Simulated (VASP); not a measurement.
# Dipole of a molecule: box far too small (2 Å between images)

The molecule overlaps its periodic images.

Each of these inputs has this fault, where another one for the same material works. The last column compares the two results.

| Material | Functional | What happens |
|---|---|---|
| N₂, molecule in box | PBE | forces off by up to 6.540 eV/Å; HOMO under the vacuum level 8.126 in place of 10.220 eV |
| PF₃, molecule in box | r2SCAN | forces off by up to 1.216 eV/Å; dipole moment 1.356 in place of 0.948 D |
| LiH, molecule in box | r2SCAN | dipole moment 3.621 in place of 5.877 D; HOMO under the vacuum level 8.076 in place of 4.486 eV |
| F₂, molecule in box | r2SCAN | forces off by up to 1.530 eV/Å; HOMO under the vacuum level 9.152 in place of 9.984 eV |
| C₂H₄F₂, molecule in box | BLYP | forces off by up to 1.492 eV/Å; dipole moment 0.999 in place of 2.440 D |
| TlBr, molecule in box | r2SCAN | forces off by up to 18.448 eV/Å; dipole moment 4.720 in place of 4.590 D |
| ScHCl₂O, molecule in box | B3LYP | dipole moment 5.800 in place of 2.970 D; forces off by up to 2.422 eV/Å |
| P₂, molecule in box | LDA | forces off by up to 2.289 eV/Å; HOMO under the vacuum level 5.850 in place of 7.245 eV |

The input for N₂ that works:

INCAR:
```
SYSTEM = N
ALGO = Normal
DIPOL = 0.5 0.5 0.5
EDIFF = 1E-6
ENCUT = 525
GGA = PE
IDIPOL = 4
ISMEAR = 0
ISYM = 0
LASPH = .True.
LCHARG = .False.
LDIPOL = .True.
LREAL = .False.
LVHAR = .True.
LWAVE = .False.
NELM = 120
PREC = Accurate
SIGMA = 0.01
```

KPOINTS:
```
Automatic mesh
0
Gamma
  1 1 1
  0 0 0
```

POSCAR:
```
N
1.0
   10.9500000000      0.0000000000      0.0000000000
    0.0000000000     10.9500000000      0.0000000000
    0.0000000000      0.0000000000     10.9500000000
N
2
Direct
    0.5434120796      0.4859827980      0.5223644673
    0.4565879204      0.5140172020      0.4776355327
```

Commands:
```
cat potpaw_PBE.64/N/POTCAR > POTCAR
mpirun -np 4 vasp_gam > vasp.out
```

Vacuum between images (Å): 10 becomes 2.

Changes against the working input:
```
(POSCAR)
-   10.9500000000      0.0000000000      0.0000000000
-    0.0000000000     10.9500000000      0.0000000000
-    0.0000000000      0.0000000000     10.9500000000
+    2.9500000000      0.0000000000      0.0000000000
+    0.0000000000      2.9500000000      0.0000000000
+    0.0000000000      0.0000000000      2.9500000000
-    0.5434120796      0.4859827980      0.5223644673
-    0.4565879204      0.5140172020      0.4776355327
+    0.6611397531      0.4479700466      0.5830138702
+    0.3388602469      0.5520299534      0.4169861298
```

The working inputs serve as the yardstick here. Their own meshes and cutoffs needn't be converged.

Run times: 24 timed runs behind this (inputs of 2 to 8 atoms) took 0.7 s to 86 min of wall time each (median 92 s), on 4 MPI ranks of Intel Xeon 6975P-C (Granite Rapids) or Intel Xeon Platinum 8259CL (Skylake/Cascade Lake). Of these: LDA relaxation (2 atoms), 1.8 min; PBE relaxation (2 atoms), 8.2 min; BLYP relaxation (8 atoms), 28 min; r2SCAN relaxation (4 runs, 2 to 4 atoms), 20 to 77 min each; B3LYP relaxation (5 atoms), 86 min. Each time covers all that its run computed. The hosts were shared, so the times are rough.
